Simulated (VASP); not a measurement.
# Adsorption sites of NO on Au(111), part 6 of 7

Where does NO sit on Au(111), and how strongly does it bind?

VASP 6.6.1, plane waves and PAW; the level of theory is named at each step.

So far. Step 6 (The free molecule): The run ended after 4 ionic steps, 0.012 eV below its first step, once the forces on the free atoms met EDIFFG = -0.03. Step 6 (The free molecule): Energy at zero smearing: -11.97373 eV.

### Step 11. Potential and states with the adsorbate, site bridge

Level of this step: RPBE, spin-polarised, with small moments to start from; plane waves and PAW (Au, N, O) (VASP).

A static run like the clean slab's shows how the vacuum level shifts, by charge transfer, by any dipole of the adsorbate and by the slab's own rearrangement.

File INCAR:

```
SYSTEM = Au12NO
PREC = Normal
ENCUT = 440
EDIFF = 1E-06
NELM = 120
ISMEAR = 1
SIGMA = 0.15
LREAL = Auto
ALGO = Fast
GGA = RP
NBANDS = 96
ISPIN = 2
MAGMOM = 0 0 0 0 0 0 0 0 0 0 0 0 0.6 0.6
LASPH = .TRUE.
LMAXMIX = 4
LORBIT = 11
LWAVE = .FALSE.
LCHARG = .FALSE.
KPAR = 4
IDIPOL = 3
LDIPOL = .TRUE.
DIPOL = 0.5 0.5 0.536
LVHAR = .TRUE.
LVACPOTAV = .TRUE.
NEDOS = 1500
```

File POSCAR:

```
Au12NO
1.0
    5.9349673561      0.0000000000      0.0000000000
    2.9674836780      5.1398325010      0.0000000000
    0.0000000000      0.0000000000     19.8458805542
Au N O
12 1 1
Selective dynamics
Direct
    0.1666666700      0.1666666700      0.3779121800  F F F
    0.6666666700      0.1666666700      0.3779121800  F F F
    0.1666666700      0.6666666700      0.3779121800  F F F
    0.6666666700      0.6666666700      0.3779121800  F F F
    0.8364729222      0.3332217746      0.5010060733  T T T
    0.3303052933      0.3332217746      0.5010060733  T T T
    0.8285000589      0.8429998723      0.5043700623  T T T
    0.3309412054      0.8381175790      0.5029687831  T T T
    0.9895225562      0.9845993513      0.6303690142  T T T
    0.5258780925      0.9845993513      0.6303690142  T T T
    0.0044743256      0.4910513488      0.6221687713  T T T
    0.5083616682      0.4832766635      0.6201644759  T T T
    0.2435360401      0.0129279196      0.7068994921  T T T
    0.2462129963      0.0075740075      0.7671408388  T T T
```

File KPOINTS:

```
Automatic mesh
0
Gamma
6 6 1
0 0 0
```

PAW data sets: Au, N and O (PBE family, release 64).

Run with:

```sh
$ mpirun -np 4 vasp_std
```

Output:

```text
[... set-up lines as in an earlier step ...]
 entering main loop
       N       E                     dE             d eps       ncg     rms          rms(c)
DAV:   1     0.895800742082E+03    0.89580E+03   -0.57892E+04  5016   0.111E+03
DAV:   2     0.128713005562E+02   -0.88293E+03   -0.80629E+03  5792   0.255E+02
DAV:   3    -0.440492538873E+02   -0.56921E+02   -0.53737E+02  5864   0.599E+01
DAV:   4    -0.452774764789E+02   -0.12282E+01   -0.12149E+01  5544   0.912E+00
DAV:   5    -0.453095458466E+02   -0.32069E-01   -0.32061E-01  6296   0.142E+00    0.243E+01
RMM:   6    -0.481344019497E+02   -0.28249E+01   -0.14134E+01  5485   0.115E+01    0.224E+01
RMM:   7    -0.418412872620E+02    0.62931E+01   -0.50348E+00  5636   0.510E+00    0.149E+01
RMM:   8    -0.419947435653E+02   -0.15346E+00   -0.29775E+00  5721   0.446E+00    0.101E+01
RMM:   9    -0.417549973163E+02    0.23975E+00   -0.16595E+00  5872   0.302E+00    0.839E+00
RMM:  10    -0.409353264211E+02    0.81967E+00   -0.46061E-01  5593   0.155E+00    0.240E+00
RMM:  11    -0.410152468020E+02   -0.79920E-01   -0.14580E-01  5590   0.104E+00    0.998E-01
RMM:  12    -0.410809052768E+02   -0.65658E-01   -0.23038E-02  5646   0.397E-01    0.611E-01
RMM:  13    -0.411708481514E+02   -0.89943E-01   -0.12664E-02  5803   0.294E-01    0.378E-01
RMM:  14    -0.412311314132E+02   -0.60283E-01   -0.54342E-03  5885   0.169E-01    0.238E-01
RMM:  15    -0.413402824596E+02   -0.10915E+00   -0.12895E-02  6369   0.247E-01    0.165E-01
RMM:  16    -0.414105489821E+02   -0.70267E-01   -0.68754E-03  6254   0.183E-01    0.137E-01
RMM:  17    -0.414531312792E+02   -0.42582E-01   -0.33383E-03  6229   0.115E-01    0.707E-02
RMM:  18    -0.414775976941E+02   -0.24466E-01   -0.24082E-03  6327   0.931E-02    0.310E-02
RMM:  19    -0.414803424999E+02   -0.27448E-02   -0.49020E-04  6070   0.409E-02    0.165E-02
RMM:  20    -0.414811437740E+02   -0.80127E-03   -0.17413E-04  6105   0.252E-02    0.730E-03
RMM:  21    -0.414814136889E+02   -0.26991E-03   -0.54127E-05  5896   0.147E-02    0.484E-03
RMM:  22    -0.414816109358E+02   -0.19725E-03   -0.24634E-05  5637   0.113E-02    0.362E-03
RMM:  23    -0.414817820958E+02   -0.17116E-03   -0.19046E-05  5613   0.942E-03    0.246E-03
RMM:  24    -0.414818416301E+02   -0.59534E-04   -0.86256E-06  5176   0.714E-03    0.205E-03
RMM:  25    -0.414818581306E+02   -0.16500E-04   -0.39814E-06  4744   0.555E-03    0.178E-03
RMM:  26    -0.414818620909E+02   -0.39603E-05   -0.17494E-06  4317   0.376E-03    0.167E-03
RMM:  27    -0.414818621241E+02   -0.33131E-07   -0.73427E-07  3954   0.240E-03
 [... a notice as in an earlier step ...]

   1 F= -.41481862E+02 E0= -.41484868E+02  d E =0.901655E-02  mag=    -0.0000
```

Elapsed: 3.6 min, on 4 MPI ranks of Intel Xeon 6975P-C (Granite Rapids), shared host; peak memory 3.5 GiB.

From OUTCAR (step 11):

```text
   NELECT =     143.0000    total number of electrons

 dipolmoment           0.000000      0.000000     -0.005295 electrons x Angstroem

 E-fermi :   0.1079

 spin component 1
 k-point     1 :       0.0000    0.0000    0.0000
  band No.  band energies     occupation
    ...
     65      -1.4362      1.00000
     66      -1.4345      1.00000
     67      -1.4278      1.00000
     68      -1.0357      1.00000
     69      -0.1934      1.00777
     70       0.3404     -0.02538
     71       0.5595     -0.00009
     72       0.5604     -0.00009
     73       0.7728     -0.00000
     74       0.9311     -0.00000
    ...

 k-point     2 :       0.1667   -0.0000    0.0000
  band No.  band energies     occupation
    ...
     67      -1.5980      1.00000
     68      -1.1258      1.00000
     69      -0.7752      1.00000
     70      -0.1428      1.01980
     71      -0.0576      1.03279
     72       0.2791     -0.03425
     73       0.4974     -0.00075
     74       0.6005     -0.00002
     75       1.2378     -0.00000
     76       1.5235     -0.00000
    ...

  Total       -6.3598522     -6.5627692     -0.2056240      0.0000000     -0.1328360      0.0000000
  in kB      -16.8313881    -17.3684090     -0.5441851      0.0000000     -0.3515512      0.0000000
  external PRESSURE =     -11.5813274 kB  Pullay stress =       0.0000000 kB

 POSITION                                       TOTAL-FORCE (eV/Angst)
 -----------------------------------------------------------------------------------
      1.48374      0.85664      7.50000         0.000000     -0.009183     -0.022231
      4.45123      0.85664      7.50000         0.000000     -0.007662     -0.032264
      2.96748      3.42656      7.50000        -0.033942      0.025449      0.024509
      5.93497      3.42656      7.50000         0.033942      0.025449      0.024509
      5.95327      1.71270      9.94291        -0.007651      0.008444     -0.014143
      2.94918      1.71270      9.94291         0.007651      0.008444     -0.014143
      7.41871      4.33288     10.00967         0.000000     -0.009962      0.001076
      4.45123      4.30778      9.98186         0.000000     -0.019951     -0.000056
      8.79457      5.06068     12.51023         0.001870     -0.030554     -0.004501
      6.04285      5.06068     12.51023        -0.001870     -0.030554     -0.004501
      1.48374      2.52392     12.34749        -0.000000      0.046798      0.022223
      4.45123      2.48396     12.30771         0.000000     -0.012617      0.003047
      1.48374      0.06645     14.02904        -0.000000      0.002494      0.047534
      1.48374      0.03893     15.22459        -0.000000      0.003403     -0.031059
 -----------------------------------------------------------------------------------
    total drift:                               -0.000195      0.056540     -0.013386

  FREE ENERGIE OF THE ION-ELECTRON SYSTEM (eV)
  ---------------------------------------------------
  free  energy   TOTEN  =       -41.4818621241 eV

  energy  without entropy=      -41.4908786696  energy(sigma->0) =      -41.48486764

 vacuum level on the upper side and lower side of the slab         5.134         5.164

 magnetization (x)
# of ion       s       p       d       tot
------------------------------------------
    1       -0.000  -0.000   0.000  -0.000
    2       -0.000  -0.000   0.000  -0.000
    3       -0.000  -0.000   0.000  -0.000
    4       -0.000  -0.000   0.000  -0.000
    5       -0.000  -0.000   0.000  -0.000
    6       -0.000  -0.000   0.000  -0.000
    7       -0.000  -0.000   0.000  -0.000
    8       -0.000  -0.000   0.000  -0.000
    9        0.000  -0.000   0.000   0.000
   10        0.000  -0.000   0.000   0.000
   11       -0.000  -0.000   0.000  -0.000
   12       -0.000  -0.000   0.000  -0.000
   13        0.000   0.000   0.000   0.000
   14        0.000   0.000   0.000   0.000
--------------------------------------------------
tot         -0.000   0.000   0.000   0.000

[... 8 parts as in an earlier step ...]

[... 13 further parts left out ...]
```

This step gave:

```yaml
electronic_cycles: 27
electrons: 143
free_energy_toten: -41.48 eV
energy_at_zero_smearing: -41.48 eV
fermi_energy: 0.1079 eV
dipole_moment: 0, 0, -0.005295 e·Å
vacuum_levels: 5.134, 5.164 eV
work_functions_of_the_upper_and_lower_face: 5.026, 5.056 eV
```

The spin moment in the PAW sphere vanishes on all atoms.

Zero at the Fermi level. The planar average of the electrostatic potential by height:

height (Å), planar average of the electrostatic potential (eV) and a bar from the least value:
```
      0.0        5.0 ##############################
      0.5        5.0 ##############################
      1.0        5.1 ##############################
      1.5        5.1 ##############################
      2.0        5.1 ##############################
      2.5        5.1 ##############################
      3.0        5.1 ##############################
      3.5        5.1 ##############################
      4.0        5.1 ##############################
      4.5        5.0 ##############################
      5.0        5.0 ##############################
      5.5        4.8 ##############################
      6.0        4.1 #############################
      6.5        1.2 #########################
      7.0      -10.6 ##########
      7.5      -17.7 
      8.0      -10.8 #########
      8.5        0.4 ########################
      9.0       -0.1 #######################
      9.5      -11.8 ########
     10.0      -17.9 
     10.5      -10.2 ##########
     11.0        0.5 ########################
     11.5       -1.1 ######################
     12.0      -12.7 #######
     12.5      -17.5 #
     13.0       -8.8 ############
     13.5        0.8 ########################
     14.0        1.4 #########################
     14.5        2.8 ###########################
     15.0        2.4 ###########################
     15.5        3.0 ###########################
     16.0        4.7 ##############################
     16.5        5.0 ##############################
     17.0        5.0 ##############################
     17.5        5.0 ##############################
     18.0        5.0 ##############################
     18.5        5.0 ##############################
     19.0        5.0 ##############################
     19.5        5.0 ##############################
```

Density of states in the PAW spheres, an atom over height of the layer and energy from the Fermi level.

Ten even steps from '0' (0.01 states/eV) to '9' (3.13 states/eV), each cell a mean:
```
1110133
0000100
0000101
0000000
1110100
1111100
8988400
8887600
9568500
8459800
8557700
8777800
6786900
3443400
3553400
3774500
1332200
0110000
0000000
0000000
0000023
0000167
```
Columns: height of the layer (Å) from 7.5 to 15.2 (not evenly spaced); rows upwards: energy from the Fermi level (eV) from -7.9 to 0.5.

The map of layer states is cut here 0.5 eV above the Fermi level, so it leaves out the states above that.

At the end the adsorbate's closest contact with the slab is N-Au at 2.20 Å, 1.60 Å to the side of the slab's atom, and its lowest atom lies 1.52 Å above the highest atom of the slab.

The vacuum level lies 5.03 eV above the Fermi level at the upper face; both faces agree, as the slab has next to no dipole.

The program found no field-free point at its default tolerance, but its printed level agrees with the flat part of the planar average.

On this mesh the fine structure of the density of states is sampling noise, and high empty states may be cut by the number of bands.

### Step 12. Relaxing the adsorbate, site fcc, largest residual force so far 0.048

INCAR, as its differences from that of step 11:

```diff
@@ -3,3 +3,3 @@
 ENCUT = 440
-EDIFF = 1E-06
+EDIFF = 1E-05
 NELM = 120
@@ -19,7 +19,10 @@
 KPAR = 4
+IBRION = 2
+NSW = 50
+ISIF = 2
+EDIFFG = -0.03
+POTIM = 0.4
+MAXMIX = 40
 IDIPOL = 3
 LDIPOL = .TRUE.
-DIPOL = 0.5 0.5 0.536
-LVHAR = .TRUE.
-LVACPOTAV = .TRUE.
-NEDOS = 1500
+DIPOL = 0.5 0.5 0.533
```

File POSCAR:

```
Au12NO
1.0
    5.9349673561      0.0000000000      0.0000000000
    2.9674836780      5.1398325010      0.0000000000
    0.0000000000      0.0000000000     19.8458805542
Au N O
12 1 1
Selective dynamics
Direct
    0.1666666700      0.1666666700      0.3779121800  F F F
    0.6666666700      0.1666666700      0.3779121800  F F F
    0.1666666700      0.6666666700      0.3779121800  F F F
    0.6666666700      0.6666666700      0.3779121800  F F F
    0.8333333300      0.3333333300      0.5026935800  T T T
    0.3333333300      0.3333333300      0.5026935800  T T T
    0.8333333300      0.8333333300      0.5026935800  T T T
    0.3333333300      0.8333333300      0.5026935800  T T T
    0.0000000000      0.0000000000      0.6274078800  T T T
    0.5000000000      0.0000000000      0.6274078800  T T T
    0.0000000000      0.5000000000      0.6274078800  T T T
    0.5000000000      0.5000000000      0.6274078800  T T T
    0.1666666700      0.1666666700      0.6853544200  T T T
    0.1666666700      0.1666666700      0.7438048400  T T T
```

KPOINTS is that of step 11.

Run with:

```sh
$ mpirun -np 4 vasp_std
```

Output:

```text
[... set-up lines as in an earlier step ...]
 entering main loop
       N       E                     dE             d eps       ncg     rms          rms(c)
DAV:   1     0.908349409600E+03    0.90835E+03   -0.58000E+04  2688   0.111E+03
DAV:   2     0.144593735689E+02   -0.89389E+03   -0.81386E+03  3112   0.256E+02
DAV:   3    -0.436402071969E+02   -0.58100E+02   -0.55392E+02  3136   0.612E+01
DAV:   4    -0.448901418157E+02   -0.12499E+01   -0.12403E+01  2976   0.949E+00
[...]
RMM:  23    -0.408101771825E+02   -0.63334E-04   -0.78900E-06  1528   0.531E-03    0.227E-03
RMM:  24    -0.408101961365E+02   -0.18954E-04   -0.29451E-06  1338   0.381E-03    0.197E-03
RMM:  25    -0.408101996508E+02   -0.35142E-05   -0.10928E-06  1117   0.302E-03
   1 F= -.40810200E+02 E0= -.40811770E+02  d E =-.408102E+02  mag=     0.0001
[... from here on, the cycles between the ionic steps are left out ...]
   2 F= -.39986018E+02 E0= -.39986169E+02  d E =0.824181E+00  mag=     0.0001
   3 F= -.41058049E+02 E0= -.41059349E+02  d E =-.247850E+00  mag=     0.0006
   5 F= -.41408075E+02 E0= -.41409796E+02  d E =-.347052E+00  mag=     0.0000
   7 F= -.41416622E+02 E0= -.41418482E+02  d E =-.355598E+00  mag=     0.0002
   9 F= -.41427062E+02 E0= -.41428905E+02  d E =-.104398E-01  mag=    -0.0004
  11 F= -.41462342E+02 E0= -.41463920E+02  d E =-.352798E-01  mag=     0.0003
  13 F= -.41470769E+02 E0= -.41472240E+02  d E =-.437067E-01  mag=    -0.0011
  15 F= -.41481097E+02 E0= -.41482491E+02  d E =-.103283E-01  mag=    -0.0003
  17 F= -.41500671E+02 E0= -.41502013E+02  d E =-.195739E-01  mag=     0.0012
  19 F= -.41503401E+02 E0= -.41504721E+02  d E =-.223045E-01  mag=    -0.0005
  21 F= -.41505745E+02 E0= -.41507018E+02  d E =-.234351E-02  mag=    -0.0004
  23 F= -.41507528E+02 E0= -.41508772E+02  d E =-.178320E-02  mag=     0.0002
  25 F= -.41508064E+02 E0= -.41509284E+02  d E =-.231904E-02  mag=     0.0000
  27 F= -.41508719E+02 E0= -.41509915E+02  d E =-.654777E-03  mag=     0.0007
  29 F= -.41509299E+02 E0= -.41510470E+02  d E =-.463795E-03  mag=    -0.0010
  31 F= -.41511753E+02 E0= -.41512821E+02  d E =-.291805E-02  mag=    -0.0011
  33 F= -.41512035E+02 E0= -.41513063E+02  d E =-.320026E-02  mag=    -0.0007
[...]
hard stop encountered!  aborting job ...
[...]
soft stop encountered!  aborting job ...
  34 F= -.41512300E+02 E0= -.41513322E+02  d E =0.306736E-02  mag=    -0.0004
 deleting file STOPCAR
```

Wall time 40 min (4 MPI ranks); peak memory 3 GiB.

The steps of the relaxation (22 of 33):

```csv
step,energy less that of the first step (eV),largest force (eV/Å)
1,0.0000,5.9738
3,-0.2478,3.3063
4,-0.2508,2.9788
6,-0.6063,1.1468
7,-0.6064,1.1864
9,-0.6169,0.5052
10,-0.6283,0.4196
12,-0.6534,0.7436
13,-0.6606,0.5835
15,-0.6709,0.8403
16,-0.6774,0.6385
18,-0.6839,1.0641
19,-0.6932,0.4230
21,-0.6955,0.1942
22,-0.6961,0.1599
24,-0.6976,0.2615
25,-0.6979,0.1752
27,-0.6985,0.0992
28,-0.6986,0.1021
30,-0.7001,0.0634
31,-0.7016,0.1922
33,-0.7018,0.2819
```

The atoms that moved most (Å):

```csv
atom,dx,dy,dz,length
O14,0.000,0.000,0.284,0.284
N13,0.000,0.000,0.234,0.234
Au12,0.000,0.000,-0.174,0.174
Au11,0.000,0.084,-0.023,0.087
Au9,-0.073,-0.042,-0.023,0.087
Au10,0.073,-0.042,-0.023,0.087
Au8,0.000,0.019,-0.038,0.042
Au5,0.016,-0.009,-0.038,0.042
```

Final coordinates:

```xyz
14
Lattice="5.9350 0.0000 0.0000 2.9675 5.1398 0.0000 0.0000 0.0000 19.8459" Properties=species:S:1:pos:R:3
Au    1.4837    0.8566    7.5000
Au    4.4512    0.8566    7.5000
Au    2.9675    3.4266    7.5000
Au    5.9350    3.4266    7.5000
Au    5.9513    1.7038    9.9384
Au    2.9512    1.7038    9.9384
Au    7.4187    4.2832    9.9950
Au    4.4512    4.3021    9.9384
Au   -0.0730   -0.0421   12.4286
Au    3.0404   -0.0421   12.4286
Au    1.4837    2.6542   12.4286
Au    4.4512    2.5699   12.2774
N     1.4837    0.8566   13.8358
O     1.4837    0.8566   15.0455
```

The stop cut the electronic loop of the last step short, so that step is set aside; the step before it may be unsound too where the loop had begun to diverge.

The run met its time limit with a largest force of 0.28 eV/Å at its last finished step, so it is continued.

[end of part 6 of 7]

[Lines on the potential files, build, host, timing and source positions are cut from VASP's logs without a mark.]

[Logs are printed without paths, hosts, clocks, repeated set-up lines and the standing remarks that a program may print on its own settings, such as how far it seeks lower states.]

[Hosts, paths, dates, database ids (printed as entryN), source tags and the programs' standing remarks are cut or masked in the printed files.]

[Runs that stopped without an error message from VASP are left out.]

[In band tables of VASP the shares of atoms and orbitals are scaled to a sum of 1 inside the atoms' spheres.]
